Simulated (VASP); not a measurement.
Computed with LDA (Ceperley-Alder, Perdew-Zunger), VASP's LDA PAW potentials (set 64) (plane waves; VASP).

The input files of a VASP run:

KPOINTS:
```
Regular mesh
0
Gamma
 7 7 7
```

File POSCAR:
```
TlBr
1
    3.8425127754     0.0000000000     0.0000000000
    0.0000000000     3.8425127754     0.0000000000
    0.0000000000     0.0000000000     3.8425127754
Tl Br
1 1
Direct
  0.0000000000   0.0000000000   0.0000000000
  0.5000000000   0.5000000000   0.5000000000
```

**INCAR**
```
ALGO = Normal
EDIFF = 1E-6
EDIFFG = -0.02
ENCUT = 500
IBRION = 2
ISIF = 3
ISMEAR = 0
LASPH = .TRUE.
LCHARG = .FALSE.
LMAXMIX = 4
LREAL = .FALSE.
LWAVE = .FALSE.
NELM = 100
NSW = 40
PREC = Accurate
SIGMA = 0.05
SYSTEM = TlBr
```

POTCAR, in this order: Tl_d Br (LDA.64 set). Program: vasp_std.

Q: What does the run give for the energy per atom (σ→0)?

A: 
```
Property                        Value
---------------------  --------------
energy per atom (σ→0)  -3.279 eV/atom
```

**OSZICAR**
```
...
DAV:   6    -0.657690017426E+01    0.16902E+00   -0.30688E-01   608   0.339E+00    0.223E+00
DAV:   7    -0.655902143804E+01    0.17879E-01   -0.89703E-02   584   0.160E+00    0.103E+00
DAV:   8    -0.655739470879E+01    0.16267E-02   -0.11739E-02   602   0.792E-01    0.130E-01
DAV:   9    -0.655717347517E+01    0.22123E-03   -0.91820E-04   644   0.212E-01    0.458E-02
DAV:  10    -0.655719694838E+01   -0.23473E-04   -0.14030E-04   602   0.736E-02    0.159E-02
DAV:  11    -0.655718988135E+01    0.70670E-05   -0.33072E-05   578   0.413E-02    0.610E-03
DAV:  12    -0.655719013877E+01   -0.25742E-06   -0.19546E-06   562   0.101E-02
   1 F= -.65571901E+01 E0= -.65571901E+01  d E =-.655719E+01
```

The compound is TlBr in the CsCl type structure. It was relaxed first, which changed the volume by -11 %.
